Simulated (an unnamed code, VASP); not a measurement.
# Cross-check of GaAs (honeycomb GaAs, 1 layer) between VASP and the unnamed code

Wanted: the spread between two codes on one cell, functional and k mesh. Of the first pair: The structure shown is the start of the unnamed-code relaxation below; VASP solves that cell, so the two are compared at the walk's first step.

Main program and level: unnamed code; plane waves, with VASP 6.6.1 beside it; PBE.

### Step 1. Starting point

The cell holds 2 atoms: 1 As and 1 Ga. Its edges and angles: a = 4.050 Å, b = 4.050 Å, c = 22.580 Å, α = 90.0°, β = 90.0°, γ = 120.0°. Vacuum lies along c.

### Step 2. The unnamed code: relaxation, PBE

The unnamed code runs on its default PAW (the set named soft_2) files.

The two programs are compared at the cell with which this relaxation starts, whose forces are those of its first step.

Contents of input.yaml:

```yaml
crystal:
  lattice:
    - [4.05, 0.0, 0.0]
    - [-2.025, 3.5074028853, 0.0]
    - [0.0, 0.0, 22.58]
  atoms:
    - { symbol: As, position: [0.6666666667, 0.3333333333, 0.4871567759] }
    - { symbol: Ga, position: [0.3333333333, 0.6666666667, 0.5128432241] }
kpoints:
  mp_grid: { grid: [12, 12, 1] }
hamiltonian:
  xc: pbe
scf:
  occupations: { method: fermi_dirac, width: 0.05 }
  convergence: { dr2_threshold: 1.0e-08 }
efield:
  axis: 3
  dipole_correction: true
  ramp_position: 0.97
  ramp_width: 0.04
relax:
  f_tol: 0.01
  cell: { fix: [c, alpha, beta] }
output:
  write_potential: true
  write_density: true
  volumetric_format: npy
```

Run with:

```sh
$ dft run input.yaml --threads 4 --pin off --max-ram 8192MiB --backend cpu --events-out ev --progress --plain --runs-dir out
```

Numbers of over 12 decimals in the logs are rounded to 6 here.

The program printed:

```text
Warning: relax.cell: scf.convergence.dr2_threshold = 1e-8 eV is looser than the 2e-10 eV advised for a relaxation that steers and ends on the stress (1e-10 eV for each atom of the cell: 2). What an SCF threshold leaves in a stress goes as its square root, and in the free energy as the threshold itself, and one threshold admits the most on a small cell: [figures from the program's tests cut] Set scf.convergence.dr2_threshold to 2e-10 eV or tighter. The threshold is an SCF's pass mark: one that does not reach it within its budget of iterations ends unconverged, or closes short of it on a stop that the run arms, and scf.convergence.dr2_threshold's page says what that costs each kind of run
Engine: dft, aarch64-unknown-linux-gnu
Pseudopotentials: kind: paw
Pseudopotential: As, paw, valence charge 15, recommended cutoff 420 eV (normal), As.paw
Pseudopotential: Ga, paw, valence charge 13, recommended cutoff 420 eV (normal), Ga.paw
Functional definition: PBE
  parameter kappa = 0.804
  parameter beta = 0.066725
  exchange = pbe_x(kappa = kappa, mu = beta*pi^2/3)
  correlation = pbe_c(beta = beta)
Crystal: 2 atoms, lattice volume = 320.748 Å³
Basis set: ecut = 420 eV, 6279 PW (Γ), exchange–correlation on 60×60×320 points (8 copies of the dense FFT grid, shifted against one another)
Bands: 18, of which v1, the nominal top of the filled ones, is band 14 counted from 1 (13 counted from 0)
Symmetry: 6 space group operations
Space group: P3m1 (ITA 156), of the structure as read, at distance tolerance 6.8e-5 Å
k-points: 19 of 144 (time reversal used)
Non-local potential: As, projectors of the file, l = 0: 2, l = 1: 2, l = 2: 3, l = 3: 1
Non-local potential: Ga, projectors of the file, l = 0: 2, l = 1: 2, l = 2: 3, l = 3: 1
PAW form: soft (Blöchl's): semilocal exchange-correlation on the pseudo side does not see the compensation charge
PAW one-centre angular grid: As, 590 points (default); XC on 64 Gauss nodes
PAW one-centre angular grid: Ga, 590 points (default); XC on 64 Gauss nodes
Initial density: superposition of atomic densities (neutral atoms: chi_scale 0, normalization atom), corrected by the library's trained network
Initial wavefunctions: pseudopotential atomic-orbital guess
Functional: x = pbe(κ = 0.804, μ = 0.219515), c = pbe(β = 0.066725)
SCF iter   1: F=—  HF=-8639.051869 eV  |F-HF|=—  |Δ(HF+E_count)|=         —  Δρ=1.39e-3  dr2=8.45e-3  ethr=1.77e-3  p=0.038 e·Å  D=2.14e-2 V/Å  ΔV_dip=-0.48 eV  dr2_dipole=1.03e-4  V_vac-E_F(+/−)=4.26/4.74 eV  ⟨swp⟩=6.5  Hψ=1846  notcnv=0
efield: sawtooth ramp at fractional position 0.9700 (set: `efield.ramp_position`, or a place that a band, a saddle search or an elastic batch's reference lends), width 0.0400; the density the first Hamiltonian is built on has a dipole p = 0.038 e·Å; the dipole correction subtracts the counter field D = 2.14e-2 V/Å, which shifts the + side's vacuum level by -0.48 eV against the − side's; the planar-averaged density in the ramp window peaks in size at 4.1e-6 e/Å³
preconditioner: auto → Resta (q_TF=auto, 1.817 Å⁻¹)  ε∞=1.4  [insulator: Δε(μ)=1.071 eV  Ē_g=14.294 eV  σ=0.050 eV  W_gap=1.00  n_scr=30 (ndim 8)  ℏωp=8.8 eV  f_vac=0.791  D(μ)=0.00/eV (n_scr^D=0)  ε∞_Penn≈1.4  vacuum switching on, ρ_ref=1.5e-2 e/Å³]
SCF iter   2: F=—  HF=-8639.051599 eV  |F-HF|=—  |Δ(HF+E_count)|=   2.70e-4  Δρ=6.07e-4  dr2=1.50e-3  ethr=3.02e-5  p=0.048 e·Å  D=2.73e-2 V/Å  ΔV_dip=-0.62 eV  dr2_dipole=9.55e-5  V_vac-E_F(+/−)=4.26/4.87 eV  ⟨swp⟩=2.5  Hψ=649  notcnv=0
SCF iter   3: F=—  HF=-8639.052960 eV  |F-HF|=—  |Δ(HF+E_count)|=   1.36e-3  Δρ=3.11e-4  dr2=1.48e-3  ethr=5.37e-6  p=0.063 e·Å  D=3.55e-2 V/Å  ΔV_dip=-0.80 eV  dr2_dipole=1.62e-4  V_vac-E_F(+/−)=4.20/5.00 eV  ⟨swp⟩=2.9  Hψ=615  notcnv=0
SCF iter   4: F=—  HF=-8639.052683 eV  |F-HF|=—  |Δ(HF+E_count)|=   2.77e-4  Δρ=1.10e-4  dr2=3.93e-5  ethr=5.30e-6  p=0.058 e·Å  D=3.30e-2 V/Å  ΔV_dip=-0.74 eV  dr2_dipole=2.45e-6  V_vac-E_F(+/−)=4.24/4.98 eV  ⟨swp⟩=2.7  Hψ=515  notcnv=0
SCF iter   5: F=—  HF=-8639.052762 eV  |F-HF|=—  |Δ(HF+E_count)|=   7.97e-5  Δρ=4.82e-5  dr2=8.70e-6  ethr=1.40e-7  p=0.060 e·Å  D=3.37e-2 V/Å  ΔV_dip=-0.76 eV  dr2_dipole=4.69e-7  V_vac-E_F(+/−)=4.23/4.99 eV  ⟨swp⟩=2.2  Hψ=575  notcnv=0
SCF iter   6: F=—  HF=-8639.052777 eV  |F-HF|=—  |Δ(HF+E_count)|=   1.43e-5  Δρ=9.00e-6  dr2=3.30e-7  ethr=3.11e-8  p=0.060 e·Å  D=3.36e-2 V/Å  ΔV_dip=-0.76 eV  dr2_dipole=4.19e-10  V_vac-E_F(+/−)=4.23/4.99 eV  ⟨swp⟩=2.4  Hψ=591  notcnv=0
SCF iter   7: F=—  HF=-8639.052777 eV  |F-HF|=—  |Δ(HF+E_count)|=   3.60e-7  Δρ=2.96e-6  dr2=2.29e-8  ethr=1.18e-9  p=0.060 e·Å  D=3.36e-2 V/Å  ΔV_dip=-0.76 eV  dr2_dipole=5.50e-10  V_vac-E_F(+/−)=4.23/4.99 eV  ⟨swp⟩=2.0  Hψ=561  notcnv=0
SCF iter   8: F=-8639.052777 eV  HF=-8639.052777 eV  |F-HF|=3.46e-8  |Δ(HF+E_count)|=   2.49e-7  Δρ=7.11e-7  dr2=2.07e-9  ethr=3.57e-11  p=0.060 e·Å  D=3.36e-2 V/Å  ΔV_dip=-0.76 eV  dr2_dipole=2.80e-12  V_vac-E_F(+/−)=4.23/4.99 eV  ⟨swp⟩=8.7  Hψ=2005  notcnv=0
SCF 1 converged in 8 iterations: F = -8639.052777 eV  dr2 = 2.07e-9
  greatest PAW one-centre occupation: 0.999 electrons in one spin orbital (limit 2), on the As atom at site 0 (counted from 0), in its partial waves of l = 2
relax step   1: F+E_penalty+E_count = -8639.05277723 eV  Δ(F+E_penalty+E_count) = +0.000e0 eV  max|allowed force component| = 1.238e-2 eV/Å  Δτ_max = 0.0000 Å  P = -0.033 GPa  Ω = 320.748 Å³  fix = [c, alpha, beta]  reactions: c -0.004 GPa  (8 SCF iters, accepted)
[...]
relax step   2: F+E_penalty+E_count = -8639.05290470 eV  Δ(F+E_penalty+E_count) = -1.275e-4 eV  max|allowed force component| = 6.689e-3 eV/Å  Δτ_max = 0.0003 Å  P = -0.015 GPa  Ω = 320.243 Å³  energy of the carried Pulay correction = +1.458e-5 eV  fix = [c, alpha, beta]  reactions: c -0.002 GPa  (5 SCF iters, accepted)
[...]
relax step   3: F+E_penalty+E_count = -8639.05289073 eV  Δ(F+E_penalty+E_count) = +1.397e-5 eV  max|allowed force component| = 6.695e-3 eV/Å  Δτ_max = 0.0000 Å  P = -0.015 GPa  Ω = 320.243 Å³  fix = [c, alpha, beta]  reactions: c -0.002 GPa  stress off target by 2.14e-2 GPa on what of the cell is left free  SCF on the basis re-selected at this cell (its energy is not comparable with the rows above)  (3 SCF iters)
basis re-selected at this cell: Δ(F+E_penalty+E_count) = +1.397e-5 eV, ΔP = -0.000 GPa vs the last step (what re-selecting the basis moved, of the pressure what is left beyond the Pulay correction that the steps carried, after the strain that the cell walked since its last selection, with what the two solves' SCF thresholds leave and, on support functions, any second-order correction that the steps lacked; it is no m [...]
SCF converged after 3 iterations
Free energy (F): -8639.052891 eV
Harris-Foulkes:  -8639.052891 eV  (|F-HF|=2.49e-10)
Internal energy: -8639.052890 eV  (E = F + TS)
E sigma→0 (E₀):  -8639.052890 eV
Entropy (-TS):   -0.000001 eV (-0.000 meV/atom)
Fermi energy:    -2.803868 eV
Dipole field:    D = 0.033630 V/Å  (p = 0.059518 e·Å, saw-weighted, corrected)
Work function:   Φ+ = 4.2274 eV   Φ− = 4.9868 eV
Levels:          The Fermi level and band energies are counted from a zero that moves with the ramp; work functions are not
--- Per-component energies (eV) ---
  E_band       = -617.928307
  E_kinetic    = 216.764016
  E_local      = -19495.618075  (includes V_loc(G=0)·N_el)
  E_nonlocal   = -246.960301
  E_hartree    = 9610.149359
  E_xc         = -147.083600
  E_vxc        = -135.383070  (∫ρ·V_xc dr)
  E_paw        = -3822.628898  (= ΣΔE_a)
  E_vpaw       = -176.838089  (= ΣTr[D̂ρ^β])
  E_aug_tail   = -0.000119  (compensation charges beyond the density's cutoff)
  E_efield     = 0.001001  (sawtooth field / dipole correction)
  E_vefield    = -0.191135  (∫n·V_field dr)
  E_ewald      = 5246.323727
  E_smearing   = -0.000001  (= −TS)
  E_closure    = -0.000000  (closes the sum)
  Σ components = -8639.052891   (vs F -8639.052891, Δ=0.00e0)
--- Forces (eV/Å), atoms counted from 1 ---
  atom   1  As    -0.00000000     0.00000000     0.00669382
  atom   2  Ga     0.00000000    -0.00000000    -0.00669542
  max |Σ_I F_I| component: 1.60e-6 eV/Å
--- Stress (GPa, compression-positive) ---
       -0.021402       0.000000      -0.000000
        0.000000      -0.021402       0.000000
        0.000000       0.000000      -0.001952
  P = ⅓ Tr σ = -0.0149 GPa (-0.149 kbar)
--- Band table (eV; the first three rows and the last of 19) ---
  k-point 0: bands = [... 10 lower, -14.4703, -5.8550, -3.5142, -3.5142, -2.2813, 0.0268, 1.5466, 1.6282]
  k-point 1: bands = [... 10 lower, -14.4061, -5.8965, -4.2473, -3.6470, -1.5606, 0.1046, 1.4928, 1.6330]
  k-point 2: bands = [... 10 lower, -14.2179, -6.3232, -4.8669, -3.9650, -0.8958, 0.2263, 1.5648, 1.8893]
  k-point 18: bands = [... 10 lower, -12.8151, -9.2941, -6.5063, -3.3819, -1.5616, 2.0688, 3.0750, 3.7601]
--- Relaxed structure (2 steps of the walk, 2 accepted, 1 SCFs on fresh bases) ---
  F+E_penalty+E_count = -8639.05289073 eV   max|allowed force component| = 6.695e-3 eV/Å   (the final SCF, on the basis selected at the relaxed cell)
  cell:  # Å, volume = 320.2434 Å³
    - [4.046810, 0, 0]
    - [-2.023405, 3.504640, 0]
    - [0, 0, 22.58]
  atoms:
    - { symbol: As, position: [0.666667, 0.333333, 0.487169] }
    - { symbol: Ga, position: [0.333333, 0.666667, 0.512831] }
```

Run time: 7 s. Hardware: 4 threads of Arm Neoverse V2, shared host; peak memory 0.61 GiB.

Reading the cycles: dr2 is the Hartree energy of the density residual (eV), the measure of convergence; HF is the Harris–Foulkes estimate of the energy, which meets the free energy F at convergence.

### Step 3. VASP: single point, PBE, start cell, pair 1

The same cell, functional, mesh and smearing now go to VASP, with its own data sets.

Lines of VASP's logs that name or quote its potential files are left out.

Contents of INCAR:

```
SYSTEM = GaAs
PREC = Accurate
ENCUT = 400
EDIFF = 1E-06
NELM = 120
ISMEAR = -1
SIGMA = 0.05
LREAL = .FALSE.
ALGO = Normal
GGA = PE
NBANDS = 15
LORBIT = 11
LWAVE = .FALSE.
LCHARG = .FALSE.
ISIF = 2
LDIPOL = .TRUE.
IDIPOL = 3
DIPOL = 0.5 0.5 0.5
LVHAR = .TRUE.
LASPH = .TRUE.
GGA_COMPAT = .FALSE.
EFERMI = MIDGAP
NELMDL = -8
```

Contents of POSCAR:

```
GaAs
1.0
    4.0500000000      0.0000000000      0.0000000000
   -2.0250000000      3.5074030000      0.0000000000
    0.0000000000      0.0000000000     22.5800000000
As Ga
1 1
Direct
    0.6666666191      0.3333332383      0.4871567759
    0.3333333809      0.6666667617      0.5128432241
```

Contents of KPOINTS:

```
Automatic mesh
0
Gamma
12 12 1
0 0 0
```

Potentials, in the order of the species: As and Ga_d (PBE family, release 64).

Run with:

```sh
$ mpirun -np 1 vasp_std
```

The program printed:

```text
[banner, memory and clock lines left out]
running    1 mpi-ranks, on    1 nodes
 distrk:  each k-point on    1 cores,    1 groups
 distr:  one band on    1 cores,    1 groups

 POSCAR found type information on POSCAR AsGa
 POSCAR found :  2 types and       2 ions
 LDA part: xc-table for (Slater+PW92), standard interpolation
 POSCAR, INCAR and KPOINTS ok, starting setup
 FFT: planning ... GRIDC
 FFT: planning ... GRID_SOFT
 FFT: planning ... GRID
 WAVECAR not read
 entering main loop
       N       E                     dE             d eps       ncg     rms          rms(c)
DAV:   1     0.683812487992E+02    0.68381E+02   -0.64317E+03   714   0.716E+02
DAV:   2    -0.114937226697E+01   -0.69531E+02   -0.67320E+02   705   0.166E+02
DAV:   3    -0.753717783908E+01   -0.63878E+01   -0.63522E+01   747   0.516E+01
DAV:   4    -0.777755359082E+01   -0.24038E+00   -0.23997E+00   783   0.110E+01
DAV:   5    -0.778443888494E+01   -0.68853E-02   -0.68848E-02   781   0.155E+00
DAV:   6    -0.778455268261E+01   -0.11380E-03   -0.11380E-03   791   0.187E-01
DAV:   7    -0.778455402263E+01   -0.13400E-05   -0.13404E-05   774   0.234E-02
DAV:   8    -0.778455404676E+01   -0.24126E-07   -0.23800E-07   565   0.421E-03    0.300E+00
DAV:   9    -0.751055821498E+01    0.27400E+00   -0.59250E-01   877   0.942E+00    0.174E+00
DAV:  10    -0.747528139574E+01    0.35277E-01   -0.15736E-01   752   0.263E+00    0.586E-01
DAV:  11    -0.746878046213E+01    0.65009E-02   -0.21949E-02   787   0.166E+00    0.194E-01
DAV:  12    -0.746631466672E+01    0.24658E-02   -0.47650E-03   773   0.661E-01    0.102E-01
DAV:  13    -0.746603038604E+01    0.28428E-03   -0.50485E-04   773   0.215E-01    0.554E-02
DAV:  14    -0.746542087582E+01    0.60951E-03   -0.99328E-04   731   0.219E-01    0.332E-02
DAV:  15    -0.746551918766E+01   -0.98312E-04   -0.14800E-04   773   0.105E-01    0.184E-02
DAV:  16    -0.746574126479E+01   -0.22208E-03   -0.16859E-04   696   0.582E-02    0.108E-02
DAV:  17    -0.746599887797E+01   -0.25761E-03   -0.25826E-05   668   0.255E-02    0.621E-03
DAV:  18    -0.746619684422E+01   -0.19797E-03   -0.19444E-05   647   0.182E-02    0.560E-03
DAV:  19    -0.746635277473E+01   -0.15593E-03   -0.72860E-06   601   0.120E-02    0.187E-03
DAV:  20    -0.746641786498E+01   -0.65090E-04   -0.48844E-06   565   0.962E-03    0.150E-03
DAV:  21    -0.746643924420E+01   -0.21379E-04   -0.14698E-06   578   0.654E-03    0.378E-04
DAV:  22    -0.746644214124E+01   -0.28970E-05   -0.81434E-08   572   0.207E-03    0.269E-04
DAV:  23    -0.746644554364E+01   -0.34024E-05   -0.20290E-07   516   0.150E-03    0.107E-04
DAV:  24    -0.746644576131E+01   -0.21768E-06   -0.97394E-09   586   0.640E-04
   1 F= -.74664458E+01 E0= -.74664454E+01  d E =-.632477E-06
```

Hardware: 1 MPI rank of Intel Xeon Platinum 8488C (Sapphire Rapids), shared host.

(Continued in part 2 of 2.)

[Lines on the potential files, build, host, timing and source positions are cut from VASP's logs without a mark.]

[Logs are printed without paths, hosts, clocks, repeated set-up lines and the standing remarks that a program may print on its own settings, such as how far it seeks lower states.]

[Hosts, paths, dates, database ids (printed as entryN), source tags and the programs' standing remarks are cut or masked in the printed files.]

[VASP runs that did not converge can be left out without a line of their own.]
